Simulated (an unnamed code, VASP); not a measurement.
# Cross-check of Al19As19H30 (H-capped AlAs nanowire along [111]) between VASP and the unnamed code, part 2 of 3

One calculation is typed for both programs; each brings its own data sets. How far apart do they land? Of the first pair: The structure shown is the start of the unnamed-code relaxation below; VASP solves that cell, so the two are compared at the walk's first step.

VASP 6.6.1 and the unnamed code.

So far: The starting structure; the unnamed code: relaxation, PBE.

### Step 3. VASP: single point, PBE, start cell, pair 1

Level of this step: PBE; plane waves and PAW (Al, As, H) (VASP).

The same cell, functional, mesh and smearing now go to VASP, with its own data sets.

Lines of VASP's logs that name or quote its potential files are left out.

File INCAR:

```
SYSTEM = Al19As19H30
PREC = Accurate
ENCUT = 400
EDIFF = 1E-06
NELM = 120
ISMEAR = -1
SIGMA = 0.025
LREAL = Auto
ALGO = Normal
GGA = PE
NBANDS = 144
LORBIT = 11
LWAVE = .FALSE.
LCHARG = .FALSE.
ISIF = 2
LASPH = .TRUE.
GGA_COMPAT = .FALSE.
EFERMI = MIDGAP
KPAR = 2
```

File POSCAR:

```
Al19As19H30
1.0
   19.5859900000      0.0000000000      0.0000000000
    0.0000000000     21.1670800000      0.0000000000
    0.0000000000      0.0000000000      9.8051400000
Al As H
19 19 30
Direct
    0.3981723671      0.3362202061      0.9964263641
    0.3969878469      0.4462495536      0.3311528443
    0.2967120886      0.3929214611      0.6658650463
    0.3983714890      0.6663176971      0.0041100892
    0.2953999262      0.5033476512      0.9995777725
    0.2956501050      0.6115486879      0.3291844890
    0.3995406921      0.5566379491      0.6695059938
    0.6020783223      0.3375997067      0.9994349902
    0.6013022574      0.4462495536      0.3330702060
    0.5004291333      0.2831613997      0.3327336479
    0.4996275399      0.3930206717      0.6679659852
    0.6037989400      0.6648389858      0.9964875565
    0.4999594098      0.5010091142      0.9977216032
    0.5004189219      0.6097014798      0.3323766922
    0.4981213612      0.7205103396      0.6644474225
    0.6031913628      0.5563308685      0.6635193378
    0.7039215276      0.3932616119      0.6654061033
    0.7030382432      0.5013492650      0.0010708669
    0.7050907307      0.6106699649      0.3330804048
    0.3976107411      0.3359698173      0.2486858933
    0.3972584485      0.4481203832      0.5821232537
    0.2948280889      0.3922080892      0.9127151678
    0.3973911965      0.6645319052      0.2484717199
    0.2956194709      0.5021287773      0.2491142401
    0.2965895520      0.6093377074      0.5818580867
    0.3981978955      0.5553009674      0.9152342547
    0.6032322083      0.3361209954      0.2511437879
    0.6010010216      0.4467503312      0.5814807336
    0.4991476050      0.2826984166      0.5835612750
    0.4988106294      0.3927419370      0.9158869736
    0.6023897694      0.6653114175      0.2528571749
    0.4995305318      0.5007681740      0.2508990183
    0.5001687431      0.6109486996      0.5811645729
    0.5002095886      0.7194709899      0.9171210202
    0.6007406314      0.5570111702      0.9144999459
    0.7034415927      0.3910222855      0.9158563774
    0.7030586659      0.5002910179      0.2513273650
    0.7032884220      0.6111990884      0.5823068309
    0.3989280093      0.2665318032      0.9470950950
    0.3348005385      0.3038586333      0.3000263127
    0.2942307231      0.3223921297      0.6117403729
    0.2296488459      0.4258216060      0.6109040768
    0.2308895287      0.3576780548      0.9690631648
    0.3296182629      0.7007201749      0.9439844816
    0.3983817004      0.7342581027      0.3009645961
    0.2280609762      0.5372776973      0.9466055559
    0.2323701789      0.4672822137      0.3012297632
    0.2319004554      0.6454598367      0.2770893633
    0.2327020488      0.5774910852      0.6372066080
    0.2951089018      0.6779017229      0.6360847474
    0.6028697043      0.2674010775      0.9498283553
    0.6657820207      0.3028098349      0.3011175771
    0.5000206780      0.2122777445      0.2806589197
    0.4374095974      0.2493494615      0.6361357411
    0.5645310755      0.2480691716      0.6356156057
    0.6689322317      0.7010886717      0.9455652851
    0.6008018997      0.7335400065      0.3001690950
    0.4343717116      0.7556781568      0.6134129650
    0.5671502947      0.7527679774      0.6121993159
    0.5006282552      0.7871184878      0.9691855496
    0.7022519668      0.3208708995      0.6161564241
    0.7699993720      0.4273711820      0.6162278152
    0.7679622016      0.3562985542      0.9699606533
    0.7692794697      0.5350903384      0.9459120421
    0.7689016486      0.4662381396      0.3014745327
    0.7676405431      0.6466503646      0.2796084503
    0.7684217137      0.5771698316      0.6334126795
    0.7046924868      0.6788607593      0.6369720371
```

File KPOINTS:

```
Automatic mesh
0
Gamma
1 1 2
0 0 0
```

PAW data sets: Al, As and H (PBE family, release 64).

Started as:

```console
$ mpirun -np 8 vasp_std
```

Numbers of over 12 decimals in the logs are rounded to 6 here.

The program printed:

```text
[banner, memory and clock lines left out]
running    8 mpi-ranks, on    1 nodes
[...]
|                                                                             |
|           W    W    AA    RRRRR   N    N  II  N    N   GGGG   !!!           |
|           W    W   A  A   R    R  NN   N  II  NN   N  G    G  !!!           |
|           W    W  A    A  R    R  N N  N  II  N N  N  G       !!!           |
|           W WW W  AAAAAA  RRRRR   N  N N  II  N  N N  G  GGG   !            |
|           WW  WW  A    A  R   R   N   NN  II  N   NN  G    G                |
|           W    W  A    A  R    R  N    N  II  N    N   GGGG   !!!           |
|                                                                             |
|     For optimal performance we recommend to set                             |
|       NCORE = 2 up to number-of-cores-per-socket                            |
|     NCORE specifies how many cores store one orbital (NPAR=cpu/NCORE).      |
|     This setting can greatly improve the performance of VASP for DFT.       |
|     The default, NCORE=1 might be grossly inefficient on modern             |
|     multi-core architectures or massively parallel machines. Do your        |
|     Unfortunately you need to use the default for GW and RPA                |
|     calculations (for HF NCORE is supported but not extensively tested      |
|     yet).                                                                   |
|                                                                             |

 LDA part: xc-table for (Slater+PW92), standard interpolation
 POSCAR, INCAR and KPOINTS ok, starting setup
[...]
entering main loop
       N       E                     dE             d eps       ncg     rms          rms(c)
DAV:   1     0.883686701930E+03    0.88369E+03   -0.44921E+04   592   0.696E+02
DAV:   2    -0.124355979243E+03   -0.10080E+04   -0.97402E+03   848   0.150E+02
DAV:   3    -0.274257289360E+03   -0.14990E+03   -0.14868E+03   712   0.598E+01
DAV:   4    -0.280349327013E+03   -0.60920E+01   -0.60764E+01   736   0.141E+01
[...]
DAV:  25    -0.266462345304E+03   -0.53360E-05   -0.97069E-08   536   0.543E-04    0.126E-04
DAV:  26    -0.266462347096E+03   -0.17923E-05   -0.53573E-08   552   0.350E-04    0.246E-04
DAV:  27    -0.266462347827E+03   -0.73041E-06   -0.74505E-09   504   0.225E-04
   1 F= -.26646235E+03 E0= -.26646235E+03  d E =0.000000E+00
```

Hardware: 8 MPI ranks of Intel Xeon 6975P-C (Granite Rapids), shared host.

Parts of OUTCAR (step 3):

```text
 POSITION                                       TOTAL-FORCE (eV/Angst)
 -----------------------------------------------------------------------------------
      7.79860      7.11680      9.77010        -0.551368     -0.040648     -0.052923
      7.77540      9.44580      3.24700        -0.270006     -0.293090      0.449613
      5.81140      8.31700      6.52890        -0.835838     -0.495578     -0.592166
      7.80250     14.10400      0.04030        -0.881215      0.437613     -1.121540
      5.78570     10.65440      9.80100        -0.711156     -0.322992     -0.475879
      5.79060     12.94470      3.22770        -0.319394     -0.059966      0.272315
      7.82540     11.78240      6.56460         0.286804     -0.297420     -0.059608
     11.79230      7.14600      9.79960         0.056295     -0.383411     -0.146022
     11.77710      9.44580      3.26580         0.258661     -0.377551      0.368842
      9.80140      5.99370      3.26250        -0.060926     -0.986085     -0.195178
      9.78570      8.31910      6.54950        -0.169884      0.339685      0.061689
     11.82600     14.07270      9.77070         0.070354      0.612461      0.191708
      9.79220     10.60490      9.78280        -0.042734      0.102307     -0.083758
      9.80120     12.90560      3.25900        -0.091945      0.436885      0.349243
[...]
-----------------------------------------------------------------------------------
    total drift:                                0.011817     -0.035718     -0.025378

  FREE ENERGIE OF THE ION-ELECTRON SYSTEM (eV)
  ---------------------------------------------------
  free  energy   TOTEN  =      -266.4623478267 eV

  energy  without entropy=     -266.4623478267  energy(sigma->0) =     -266.46234783

[... 2 further parts left out ...]
```

### Step 4. Comparison

Known differences besides the potentials themselves: the data sets hold 372 valence electrons in the unnamed code (on its PAW soft_1 files) and 182 in VASP; the cutoff is 420 eV in the unnamed code and 400 eV in VASP (PREC = Accurate, projectors in real space). Total energies have different zeros and are not compared.

Forces on 10 of the 68 atoms, those with the largest forces and the largest differences (eV/Å; atoms numbered as in POSCAR):

```tsv
atom	unnamed code x, y, z	VASP x, y, z
Al3	-0.831, -0.494, -0.589	-0.836, -0.496, -0.592
Al4	-0.877, 0.436, -1.121	-0.881, 0.438, -1.122
Al10	-0.061, -0.982, -0.201	-0.061, -0.986, -0.195
Al16	-0.809, -0.386, 0.457	-0.804, -0.383, 0.456
As20	0.542, 0.753, -0.129	0.634, 0.797, -0.155
As29	0.941, 0.329, -0.004	0.966, 0.403, -0.052
H40	-0.248, -0.198, 0.197	-0.338, -0.247, 0.234
H52	0.205, -0.134, 0.174	0.292, -0.184, 0.210
H54	-0.064, -0.357, 0.270	-0.149, -0.407, 0.307
H58	-0.920, 0.279, -0.262	-0.924, 0.282, -0.264
```

The forces differ by 31 meV/Å r.m.s., which is 8.4 % of the r.m.s. force of 0.366 eV/Å (both taken over all components). Where the cell holds vacuum, a pressure given here is an average over it and none of the material.

### Step 5. The unnamed code: relaxation, PBE

This run makes the geometry at which the two programs are then compared.

The structure compared here is the end of the unnamed-code relaxation.

This is the run of step 2 again, met here at its other cell.

### Step 6. VASP: single point, PBE, relaxed atoms in a fixed cell, pair 2

The same cell, functional, mesh and smearing now go to VASP, with its own data sets.

INCAR is that of step 3.

File POSCAR:

```
Al19As19H30
1.0
   19.5859900000      0.0000000000      0.0000000000
    0.0000000000     21.1670800000      0.0000000000
    0.0000000000      0.0000000000      9.8051400000
Al As H
19 19 30
Direct
    0.3952300000      0.3307900000      0.9937100000
    0.3977300000      0.4468100000      0.3424900000
    0.2852800000      0.3869800000      0.6548600000
    0.3925200000      0.6705600000      0.9936600000
    0.2878800000      0.5028300000      0.9936200000
    0.2856300000      0.6158500000      0.3264800000
    0.4008700000      0.5542100000      0.6764600000
    0.6043800000      0.3307800000      0.9938200000
    0.6019600000      0.4467800000      0.3425600000
    0.4997800000      0.2724100000      0.3270900000
    0.4999500000      0.3957200000      0.6765200000
    0.6072100000      0.6705100000      0.9937000000
    0.4998500000      0.5014200000      0.0028100000
    0.4998900000      0.6104700000      0.3424800000
    0.5016200000      0.7305300000      0.6548400000
    0.5988200000      0.5542500000      0.6765000000
    0.7134600000      0.3852200000      0.6550300000
    0.7118100000      0.5027800000      0.9937300000
    0.7141300000      0.6158200000      0.3267700000
    0.4015900000      0.3376500000      0.2483000000
    0.3939800000      0.4447600000      0.5920000000
    0.2967300000      0.3928600000      0.9093900000
    0.3958300000      0.6619600000      0.2481800000
    0.2975500000      0.5044900000      0.2480900000
    0.2976900000      0.6087100000      0.5804600000
    0.3956700000      0.5570800000      0.9259900000
    0.5980000000      0.3376300000      0.2483400000
    0.6059100000      0.4448100000      0.5920500000
    0.5004500000      0.2857000000      0.5810400000
    0.4998100000      0.3901200000      0.9260900000
    0.6039700000      0.6619200000      0.2482000000
    0.4998600000      0.5013600000      0.2544200000
    0.4998200000      0.6145200000      0.5919800000
    0.4998900000      0.7184100000      0.9093500000
    0.6040500000      0.5570200000      0.9260500000
    0.7029100000      0.3927800000      0.9095200000
    0.7021700000      0.5044600000      0.2482700000
    0.7013200000      0.6099300000      0.5807400000
    0.3959400000      0.2593500000      0.9421200000
    0.3389800000      0.3045600000      0.3058800000
    0.2938000000      0.3157200000      0.6025600000
    0.2231800000      0.4300600000      0.6033200000
    0.2345200000      0.3597100000      0.9689800000
    0.3253100000      0.7058100000      0.9423200000
    0.3960700000      0.7286700000      0.3058100000
    0.2213400000      0.5391100000      0.9421600000
    0.2352200000      0.4709500000      0.3057100000
    0.2185400000      0.6517900000      0.2789000000
    0.2341500000      0.5792100000      0.6415200000
    0.2912800000      0.6737000000      0.6440400000
    0.6035300000      0.2593300000      0.9422800000
    0.6605700000      0.3045100000      0.3060300000
    0.4997000000      0.2006700000      0.2794900000
    0.4428300000      0.2481200000      0.6447700000
    0.5599100000      0.2496000000      0.6419700000
    0.6744500000      0.7056400000      0.9421900000
    0.6036300000      0.7286100000      0.3059100000
    0.4317300000      0.7606200000      0.6004100000
    0.5739800000      0.7574000000      0.6053900000
    0.5000100000      0.7848300000      0.9689700000
    0.7022900000      0.3137900000      0.6057300000
    0.7766800000      0.4260200000      0.6006000000
    0.7649900000      0.3594800000      0.9692800000
    0.7783900000      0.5389700000      0.9422100000
    0.7644900000      0.4708700000      0.3058200000
    0.7813500000      0.6515500000      0.2791400000
    0.7654400000      0.5829800000      0.6447700000
    0.7050500000      0.6757300000      0.6412100000
```

KPOINTS is that of step 3.

Started as:

```console
$ mpirun -np 8 vasp_std
```

The program printed:

```text
[banner, memory and clock lines left out]
running    8 mpi-ranks, on    1 nodes
[...]
[... a notice as in an earlier step ...]

 LDA part: xc-table for (Slater+PW92), standard interpolation
 POSCAR, INCAR and KPOINTS ok, starting setup
[...]
entering main loop
       N       E                     dE             d eps       ncg     rms          rms(c)
DAV:   1     0.866577791425E+03    0.86658E+03   -0.44812E+04   592   0.696E+02
DAV:   2    -0.127412159426E+03   -0.99399E+03   -0.96071E+03   848   0.148E+02
DAV:   3    -0.274665122626E+03   -0.14725E+03   -0.14608E+03   696   0.592E+01
DAV:   4    -0.281093489584E+03   -0.64284E+01   -0.64118E+01   768   0.145E+01
[...]
DAV:  26    -0.268476455463E+03   -0.53561E-05   -0.17583E-07   528   0.726E-04    0.237E-04
DAV:  27    -0.268476457125E+03   -0.16628E-05   -0.54998E-08   560   0.434E-04    0.263E-04
DAV:  28    -0.268476458058E+03   -0.93296E-06   -0.19920E-08   488   0.241E-04
   1 F= -.26847646E+03 E0= -.26847646E+03  d E =0.000000E+00
```

From OUTCAR (step 6):

```text
 POSITION                                       TOTAL-FORCE (eV/Angst)
 -----------------------------------------------------------------------------------
      7.74097      7.00186      9.74347        -0.000925     -0.006969      0.004240
      7.78994      9.45766      3.35816         0.002281     -0.001285      0.000551
      5.58749      8.19124      6.42099         0.002176      0.000496     -0.007987
      7.68789     14.19380      9.74298        -0.005807      0.004412     -0.000306
      5.63841     10.64344      9.74258        -0.004347      0.004145      0.001379
      5.59435     13.03575      3.20118        -0.005572      0.001588      0.010227
      7.85144     11.73101      6.63279        -0.011966      0.009905     -0.018453
     11.83738      7.00165      9.74454        -0.000315     -0.008356      0.003922
     11.78998      9.45703      3.35885         0.000104     -0.000923     -0.000365
      9.78869      5.76612      3.20716         0.000404     -0.004555      0.006923
      9.79202      8.37624      6.63337        -0.001955     -0.014899     -0.016938
     11.89281     14.19274      9.74337         0.003893      0.003477      0.003620
      9.79006     10.61360      0.02755        -0.000715     -0.001189     -0.000034
      9.79084     12.92187      3.35806         0.000608     -0.000707      0.002420
[...]
-----------------------------------------------------------------------------------
    total drift:                               -0.001843      0.005407     -0.007881

  FREE ENERGIE OF THE ION-ELECTRON SYSTEM (eV)
  ---------------------------------------------------
  free  energy   TOTEN  =      -268.4764580585 eV

  energy  without entropy=     -268.4764580585  energy(sigma->0) =     -268.47645806

[... 2 parts as in an earlier step ...]
```

### Step 7. Side by side

What differs besides the data sets and the points named for the pairs above, as far as they apply: the data sets hold 372 valence electrons in the unnamed code (on its PAW soft_1 files) and 182 in VASP. Total energies have different zeros and are not compared.

Compared:

```tsv
quantity	unnamed code	VASP	difference
gap on the k mesh (eV)	2.599	2.594	+0.006
```

Forces on 7 of the 68 atoms, those with the largest forces and the largest differences (eV/Å; atoms numbered as in POSCAR):

```tsv
atom	unnamed code x, y, z	VASP x, y, z
As22	0.005, 0.003, -0.004	0.070, 0.041, -0.047
As25	0.001, -0.001, 0.010	0.079, -0.046, -0.060
As29	0.001, 0.004, 0.003	-0.008, 0.093, -0.071
As38	-0.004, -0.002, 0.006	-0.082, -0.048, -0.060
H50	0.007, 0.002, 0.000	-0.002, 0.087, 0.038
H57	0.000, 0.001, 0.000	0.000, 0.087, 0.035
H67	0.000, -0.008, 0.000	0.076, -0.043, 0.038
```

The forces differ by 33 meV/Å r.m.s., where the r.m.s. force is 0.003 eV/Å in the unnamed code and 0.034 eV/Å in VASP: the atoms lie near their places of rest in the unnamed code, so a percentage would say little (all taken over all components). A gap on the mesh is an upper bound, since the band edges may lie between its points. Where the cell holds vacuum, a pressure given here is an average over it and none of the material.

[end of part 2 of 3]

[Lines on the potential files, build, host, timing and source positions are cut from VASP's logs without a mark.]

[Logs are printed without paths, hosts, clocks, repeated set-up lines and the standing remarks that a program may print on its own settings, such as how far it seeks lower states.]

[Hosts, paths, dates, database ids (printed as entryN), source tags and the programs' standing remarks are cut or masked in the printed files.]

[VASP runs that did not converge can be left out without a line of their own.]
